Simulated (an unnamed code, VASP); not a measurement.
# Cross-check of CuF between VASP and the unnamed code

Aim: how closely do two programs agree when they are given the same cell, functional and k mesh? The cell is generated by rule, not measured, and may not be a known phase. The cell is taken from a series of runs on this material, whose earlier steps may have relaxed, scaled, displaced or heated it; both programs get it as it stands.

Calculated with the unnamed code; plane waves, with VASP 6.6.1 beside it; PBEsol.

The structure was built from a prototype and need not be the compound's stable phase.

## (1) The structure

The structure is orthorhombic, space group Cmcm (No. 63). The conventional cell has a = 2.808 Å, b = 4.879 Å, c = 6.923 Å, α = 90.00°, β = 90.00°, γ = 90.00°. Cu has 2 F at 1.84 Å nearest. Nearest to F lie 2 Cu at 1.84 Å. Farther neighbours and most contacts between anions are not listed.

As a file:

```cif
data_structure
_symmetry_space_group_name_H-M 'Cmcm'
_symmetry_Int_Tables_number 63
_cell_length_a 2.8076
_cell_length_b 4.8791
_cell_length_c 6.9228
_cell_angle_alpha 90.000
_cell_angle_beta 90.000
_cell_angle_gamma 90.000
_cell_volume 94.83
loop_
_atom_site_label
_atom_site_type_symbol
_atom_site_symmetry_multiplicity
_atom_site_Wyckoff_symbol
_atom_site_fract_x
_atom_site_fract_y
_atom_site_fract_z
_atom_site_occupancy
Cu1 Cu 4 a 0.00000 0.00000 0.50000 1
F1 F 4 c 0.00000 0.13086 0.75000 1
```

## (2) VASP: zone-centre phonons, PBEsol

Second derivatives magnify differences that forces hide, and they need a tight electronic threshold.

Lines of VASP's logs that name or quote its potential files are left out.

INCAR

```
SYSTEM = CuF
PREC = Accurate
ENCUT = 700
EDIFF = 1E-08
NELM = 120
ISMEAR = 0
SIGMA = 0.01
LREAL = .FALSE.
ALGO = Normal
GGA = PS
NBANDS = 32
LASPH = .TRUE.
LORBIT = 11
LWAVE = .FALSE.
LCHARG = .FALSE.
ISIF = 2
IBRION = 8
LEPSILON = .TRUE.
GGA_COMPAT = .FALSE.
EFERMI = MIDGAP
KPAR = 2
```

POSCAR

```
CuF
1.0
    1.4038059274     -2.4395381804      0.0000000000
    1.4038059274      2.4395381804      0.0000000000
    0.0000000000      0.0000000000      6.9228464341
Cu F
2 2
Direct
    0.0000000000      0.0000000000      1.0000000000
    0.0000000000      0.0000000000      0.5000000000
    0.8691439331      0.1308560669      0.2500000000
    0.1308560669      0.8691439331      0.7500000000
```

KPOINTS

```
Automatic mesh
0
Gamma
12 12 6
0 0 0
```

Potentials, in the order of the species: Cu_sv_GW and F (PBE family, release 64).

Command:

```sh
$ mpirun -np 2 vasp_std
```

Numbers of over 12 decimals in the logs are rounded to 6 here.

Log:

```text
[banner, memory and clock lines left out]
running    2 mpi-ranks, on    1 nodes
 distrk:  each k-point on    1 cores,    2 groups
 distr:  one band on    1 cores,    1 groups

 POSCAR found type information on POSCAR CuF
 POSCAR found :  2 types and       4 ions
|                                                                             |
|               ----> ADVICE to this user running VASP <----                  |
|                                                                             |
|     You enforced a specific xc type in the INCAR file but a different       |
|     [... a line on the potential file left out ...]
|     I HOPE YOU KNOW WHAT YOU ARE DOING!                                     |
|                                                                             |

 LDA part: xc-table for (Slater+PW92), standard interpolation
 POSCAR, INCAR and KPOINTS ok, starting setup
 FFT: planning ... GRIDC
 FFT: planning ... GRID_SOFT
 FFT: planning ... GRID
 WAVECAR not read
 entering main loop
       N       E                     dE             d eps       ncg     rms          rms(c)
DAV:   1     0.103241155307E+04    0.10324E+04   -0.37626E+04 16864   0.532E+03
DAV:   2     0.876266338940E+02   -0.94478E+03   -0.91229E+03 18464   0.141E+03
DAV:   3    -0.130702323879E+02   -0.10070E+03   -0.99289E+02 20608   0.487E+02
DAV:   4    -0.189466301325E+02   -0.58764E+01   -0.58725E+01 16608   0.105E+02
DAV:   5    -0.191519015492E+02   -0.20527E+00   -0.20441E+00 17392   0.203E+01    0.126E+01
DAV:   6    -0.186009727207E+02    0.55093E+00   -0.30541E+01 19264   0.256E+02    0.113E+01
DAV:   7    -0.163671089623E+02    0.22339E+01   -0.99108E+00 16888   0.214E+02    0.284E+00
DAV:   8    -0.163955100010E+02   -0.28401E-01   -0.80892E-01 20032   0.101E+01    0.133E+00
DAV:   9    -0.163771347216E+02    0.18375E-01   -0.41290E-02 19560   0.657E+00    0.272E-01
DAV:  10    -0.163775347982E+02   -0.40008E-03   -0.10828E-02 19304   0.379E+00    0.180E-01
DAV:  11    -0.163771009828E+02    0.43382E-03   -0.12415E-03 19648   0.180E+00    0.395E-02
DAV:  12    -0.163770966439E+02    0.43389E-05   -0.19970E-04 20120   0.371E-01    0.109E-02
DAV:  13    -0.163770962460E+02    0.39787E-06   -0.60623E-06 18512   0.983E-02    0.303E-03
DAV:  14    -0.163770965616E+02   -0.31557E-06   -0.66952E-07 17880   0.147E-02    0.775E-04
DAV:  15    -0.163770965808E+02   -0.19245E-07   -0.26470E-08  9792   0.593E-03    0.350E-04
DAV:  16    -0.163770965881E+02   -0.72141E-08   -0.13988E-08  8872   0.216E-03
   1 F= -.16377097E+02 E0= -.16377097E+02  d E =-.136205-124
 Linear response reoptimize wavefunctions to high precision
DAV:   1    -0.163770965916E+02   -0.35598E-08   -0.49189E-09  8904   0.249E-03
DAV:   2    -0.163770965918E+02   -0.17462E-09   -0.17855E-09  7576   0.112E-03
DAV:   3    -0.163770965919E+02   -0.13461E-09   -0.12983E-09  8008   0.149E-03
 Linear response G [H, r] |phi>, progress :
  Direction:   1
       N       E                     dE             d eps       ncg     rms
RMM:   1    -0.406674786124E+03   -0.40667E+03   -0.12885E+07 11267   0.212E+05
RMM:   2    -0.393102675672E+03    0.13572E+02   -0.14135E+03 23503   0.833E+02
RMM:   3    -0.422096806470E+03   -0.28994E+02   -0.15874E+02 25838   0.253E+02
RMM:   4    -0.428548306199E+03   -0.64515E+01   -0.53824E+01 27380   0.844E+01
RMM:   5    -0.428910078052E+03   -0.36177E+00   -0.45280E+00 27517   0.297E+01
RMM:   6    -0.428965217491E+03   -0.55139E-01   -0.11319E+00 28469   0.117E+01
RMM:   7    -0.428975056969E+03   -0.98395E-02   -0.35371E-01 28755   0.543E+00
RMM:   8    -0.428979705616E+03   -0.46486E-02   -0.15284E-01 28968   0.276E+00
RMM:   9    -0.428981573500E+03   -0.18679E-02   -0.71187E-02 29047   0.154E+00
RMM:  10    -0.428982572699E+03   -0.99920E-03   -0.36736E-02 29232   0.920E-01
RMM:  11    -0.428983079923E+03   -0.50722E-03   -0.17979E-02 29027   0.591E-01
RMM:  12    -0.428983347794E+03   -0.26787E-03   -0.97236E-03 29116   0.378E-01
RMM:  13    -0.428983485265E+03   -0.13747E-03   -0.48427E-03 28678   0.254E-01
RMM:  14    -0.428983547363E+03   -0.62098E-04   -0.25929E-03 28676   0.173E-01
RMM:  15    -0.428983581413E+03   -0.34050E-04   -0.14242E-03 28437   0.121E-01
RMM:  16    -0.428983597340E+03   -0.15928E-04   -0.76553E-04 28468   0.869E-02
RMM:  17    -0.428983608237E+03   -0.10896E-04   -0.43896E-04 28267   0.630E-02
RMM:  18    -0.428983613551E+03   -0.53147E-05   -0.24640E-04 28315   0.476E-02
RMM:  19    -0.428983616368E+03   -0.28172E-05   -0.14225E-04 28145   0.360E-02
RMM:  20    -0.428983618090E+03   -0.17212E-05   -0.81401E-05 28274   0.284E-02
RMM:  21    -0.428983619176E+03   -0.10862E-05   -0.51921E-05 28234   0.230E-02
RMM:  22    -0.428983619649E+03   -0.47352E-06   -0.31504E-05 28356   0.192E-02
RMM:  23    -0.428983619940E+03   -0.29097E-06   -0.21187E-05 28450   0.164E-02
[...]
RMM:   4    -0.681151655892E+01   -0.39963E-02   -0.90012E-02 37966   0.638E+00    0.140E-01
RMM:   5    -0.682717508637E+01   -0.15659E-01   -0.20674E-02 40913   0.225E+00    0.832E-02
RMM:   6    -0.683618919764E+01   -0.90141E-02   -0.70539E-03 40302   0.107E+00    0.461E-02
RMM:   7    -0.684689119797E+01   -0.10702E-01   -0.34834E-03 40759   0.607E-01    0.836E-03
RMM:   8    -0.684588299279E+01    0.10082E-02   -0.16619E-03 42233   0.358E-01    0.500E-03
[...]
RMM:  12    -0.713920205208E+01    0.46327E-04    0.74809E-04 43177   0.604E-02    0.544E-04
RMM:  13    -0.713920246803E+01   -0.41595E-06    0.76886E-04 41028   0.443E-02    0.658E-04
RMM:  14    -0.713926290270E+01   -0.60435E-04    0.16906E-04 41302   0.335E-02    0.710E-04
RMM:  15    -0.713923557709E+01    0.27326E-04    0.23431E-04 40118   0.252E-02    0.750E-04
RMM:  16    -0.713928623922E+01   -0.50662E-04   -0.28978E-04 40729   0.192E-02    0.828E-04
RMM:  17    -0.713925543434E+01    0.30805E-04    0.44441E-05 40593   0.147E-02    0.907E-04
RMM:  18    -0.713925818539E+01   -0.27511E-05    0.18440E-05 40896   0.114E-02    0.960E-04
RMM:  19    -0.713926597069E+01   -0.77853E-05   -0.77842E-05 38425   0.889E-03    0.969E-04
 first order change of Fermi-energy  -0.20969E-04
 force on displaced ion       1 direction 3 :   0.000  -6.150 -22.014
 Born effective charge ion    1 direction 3 :   0.000  -0.113   1.669
 Linear response progress:
  Degree of freedom:   4/  6
       N       E                     dE             d eps       ncg     rms          rms(c)
RMM:   2    -0.518162751549E+00    0.81845E-01   -0.41321E-02 43576   0.239E+00    0.108E-01
RMM:   3    -0.519331707759E+00   -0.11690E-02   -0.45897E-03 48219   0.587E-01    0.640E-02
RMM:   4    -0.520899983751E+00   -0.15683E-02   -0.52788E-04 49125   0.164E-01    0.754E-03
RMM:   5    -0.520912891422E+00   -0.12908E-04   -0.33451E-05 51860   0.364E-02    0.444E-03
RMM:   6    -0.520857951690E+00    0.54940E-04   -0.33973E-06 52092   0.133E-02    0.781E-04
RMM:   7    -0.520868149756E+00   -0.10198E-04   -0.32011E-07 44091   0.514E-03    0.319E-04
RMM:   8    -0.520869179046E+00   -0.10293E-05   -0.50122E-08 42610   0.267E-03    0.179E-04
RMM:   9    -0.520868795657E+00    0.38339E-06   -0.37666E-08 45843   0.124E-03    0.289E-05
RMM:  10    -0.520868748304E+00    0.47353E-07   -0.28405E-08 50671   0.558E-04    0.304E-05
RMM:  11    -0.520868774511E+00   -0.26207E-07   -0.26909E-08 49202   0.445E-04    0.435E-05
RMM:  12    -0.520868732703E+00    0.41808E-07   -0.27486E-08 48618   0.640E-04    0.175E-05
RMM:  13    -0.520868741862E+00   -0.91588E-08   -0.27655E-08 49941   0.462E-04    0.147E-05
 first order change of Fermi-energy   0.47491E-04
 force on displaced ion       3 direction 1 :  -0.339   0.001   0.000
 Born effective charge ion    3 direction 1 :  -0.805   0.000   0.000
 Linear response progress:
  Degree of freedom:   5/  6
       N       E                     dE             d eps       ncg     rms          rms(c)
RMM:   1    -0.624913116087E+00   -0.62491E+00   -0.49482E-01 17482   0.201E+01
RMM:   2    -0.516145914564E+00    0.10877E+00   -0.75054E-02 24331   0.296E+00    0.137E-01
RMM:   3    -0.518272940360E+00   -0.21270E-02   -0.68129E-03 26517   0.103E+00    0.700E-02
RMM:   4    -0.518988267482E+00   -0.71533E-03   -0.69642E-04 23403   0.492E-01    0.431E-02
RMM:   5    -0.519590441797E+00   -0.60217E-03   -0.17081E-04 22359   0.341E-01    0.156E-02
RMM:   6    -0.519848784949E+00   -0.25834E-03   -0.76892E-05 24999   0.127E-01    0.359E-03
RMM:   7    -0.519821266747E+00    0.27518E-04   -0.25394E-05 29183   0.331E-02    0.255E-03
RMM:   8    -0.519798192305E+00    0.23074E-04   -0.14086E-06 28076   0.118E-02    0.687E-04
RMM:   9    -0.519805009481E+00   -0.68172E-05   -0.39187E-07 28965   0.385E-03    0.301E-04
RMM:  10    -0.519807074452E+00   -0.20650E-05   -0.36758E-08 24547   0.200E-03    0.124E-04
RMM:  11    -0.519808236479E+00   -0.11620E-05   -0.22168E-08 28975   0.952E-04    0.675E-05
RMM:  12    -0.519808143046E+00    0.93432E-07   -0.57356E-08 27658   0.576E-04    0.324E-05
RMM:  13    -0.519808060862E+00    0.82185E-07   -0.55767E-08 28179   0.524E-04    0.815E-06
RMM:  14    -0.519808014809E+00    0.46052E-07   -0.57217E-08 27405   0.456E-04    0.235E-06
RMM:  15    -0.519808001776E+00    0.13034E-07   -0.48271E-08 28299   0.436E-04    0.883E-07
RMM:  16    -0.519808011538E+00   -0.97620E-08   -0.54904E-08 28680   0.439E-04    0.419E-07
 first order change of Fermi-energy  -0.34637E+00
 force on displaced ion       3 direction 2 :   0.000  -3.034   0.000
 Born effective charge ion    3 direction 2 :   0.000  -0.870   0.000
 Linear response progress:
  Degree of freedom:   6/  6
       N       E                     dE             d eps       ncg     rms          rms(c)
RMM:   1    -0.678184835255E+00   -0.67818E+00   -0.41538E-01 26419   0.288E+01
RMM:   2    -0.558946223243E+00    0.11924E+00   -0.65129E-02 32827   0.443E+00    0.159E-01
RMM:   3    -0.560470623597E+00   -0.15244E-02   -0.11823E-02 40156   0.103E+00    0.101E-01
RMM:   4    -0.561483378004E+00   -0.10128E-02   -0.88744E-04 34218   0.501E-01    0.241E-02
RMM:   5    -0.561568623641E+00   -0.85246E-04    0.28730E-04 38601   0.240E-01    0.118E-02
RMM:   6    -0.561542856121E+00    0.25768E-04    0.32946E-05 39492   0.876E-02    0.860E-03
RMM:   7    -0.561451953587E+00    0.90903E-04    0.93201E-05 36498   0.591E-02    0.238E-03
RMM:   8    -0.561489723612E+00   -0.37770E-04    0.51364E-06 40291   0.213E-02    0.866E-04
RMM:   9    -0.561490091595E+00   -0.36798E-06    0.39800E-05 41934   0.921E-03    0.290E-04
RMM:  10    -0.561494545565E+00   -0.44540E-05   -0.68165E-06 39272   0.422E-03    0.141E-04
RMM:  11    -0.561492354838E+00    0.21907E-05    0.65775E-06 40668   0.238E-03    0.104E-04
RMM:  12    -0.561493645656E+00   -0.12908E-05    0.70583E-08 39199   0.133E-03    0.380E-05
RMM:  13    -0.561493813540E+00   -0.16788E-06    0.12834E-07 41428   0.814E-04    0.179E-05
RMM:  14    -0.561493755570E+00    0.57970E-07    0.13733E-07 39442   0.600E-04    0.822E-06
RMM:  15    -0.561493699586E+00    0.55983E-07   -0.57608E-08 38311   0.530E-04    0.183E-06
RMM:  16    -0.561493723840E+00   -0.24254E-07   -0.24632E-08 42905   0.459E-04    0.133E-06
RMM:  17    -0.561493695670E+00    0.28170E-07    0.36888E-07 40575   0.445E-04    0.387E-07
RMM:  18    -0.561493705623E+00   -0.99526E-08    0.21633E-07 42762   0.428E-04    0.433E-07
RMM:  19    -0.561493689139E+00    0.16484E-07    0.37684E-07 42398   0.431E-04    0.305E-07
RMM:  20    -0.561493705952E+00   -0.16812E-07    0.21591E-07 42043   0.423E-04    0.115E-07
RMM:  21    -0.561493732263E+00   -0.26312E-07   -0.49210E-08 40128   0.429E-04    0.667E-08
 first order change of Fermi-energy  -0.23978E-05
 force on displaced ion       3 direction 3 :   0.000  -0.017 -20.192
 Born effective charge ion    3 direction 3 :   0.000  -0.000  -1.660
 Born effective charges drift removed
 Linear response finished
```

(Part 1 of 3 ends here.)

[Lines on the potential files, build, host, timing and source positions are cut from VASP's logs without a mark.]

[Logs are printed without paths, hosts, clocks, repeated set-up lines and the standing remarks that a program may print on its own settings, such as how far it seeks lower states.]

[Hosts, paths, dates, database ids (printed as entryN), source tags and the programs' standing remarks are cut or masked in the printed files.]

[VASP runs that did not converge can be left out without a line of their own.]
